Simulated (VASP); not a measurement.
OSZICAR of a VASP run on MgSe (relaxed from the rock salt structure, space group Fm-3m):

File OSZICAR:
```
       N       E                     dE             d eps       ncg     rms          rms(c)
DAV:   1     0.223198207832E+02    0.22320E+02   -0.38914E+03   576   0.816E+02
DAV:   2    -0.648632268360E+01   -0.28806E+02   -0.27606E+02   704   0.106E+02
DAV:   3    -0.714122740219E+01   -0.65490E+00   -0.65490E+00   680   0.214E+01
DAV:   4    -0.714278695546E+01   -0.15596E-02   -0.15596E-02   896   0.116E+00
DAV:   5    -0.714278780113E+01   -0.84567E-06   -0.84567E-06   688   0.208E-02    0.399E+00
DAV:   6    -0.693751133981E+01    0.20528E+00   -0.30965E-01   616   0.295E+00    0.265E+00
DAV:   7    -0.688780546203E+01    0.49706E-01   -0.19201E-01   680   0.239E+00    0.104E+00
DAV:   8    -0.688633480260E+01    0.14707E-02   -0.41865E-03   632   0.479E-01    0.169E-01
DAV:   9    -0.688633152817E+01    0.32744E-05   -0.43705E-05   904   0.641E-02    0.997E-02
DAV:  10    -0.688633138918E+01    0.13899E-06   -0.24377E-05   664   0.301E-02    0.399E-02
DAV:  11    -0.688633020720E+01    0.11820E-05   -0.64102E-06   632   0.142E-02    0.519E-03
DAV:  12    -0.688633020103E+01    0.61676E-08   -0.12637E-07   392   0.294E-03
   1 F= 0.11966511E+01 E0= 0.11966511E+01  d E =0.119665E+01
```

**Question.** Which electronic solver shows in the log?

**Answer.** It is blocked Davidson (ALGO = Normal, or the opening steps of other solvers). The INCAR had ALGO = Normal.

**Question.** Can the final energy be trusted as converged?

**Answer.** Self-consistency was reached. It stopped with EDIFF = 1E-6, NELM = 100, NSW = 40 and EDIFFG = -0.02 after 1 ionic step (PBEsol GGA, plane waves, VASP's PBE PAW potentials (set 64)).

The structure was generated: MgSe was put into the rock salt type (Fm-3m), which need not be its known phase. It was relaxed first under an external pressure of 45 GPa, and this run keeps that pressure (PSTRESS = 450). F in the last line is therefore the enthalpy E + PV (1.197 eV), while the energy itself is -6.886 eV, as in the last DAV line.
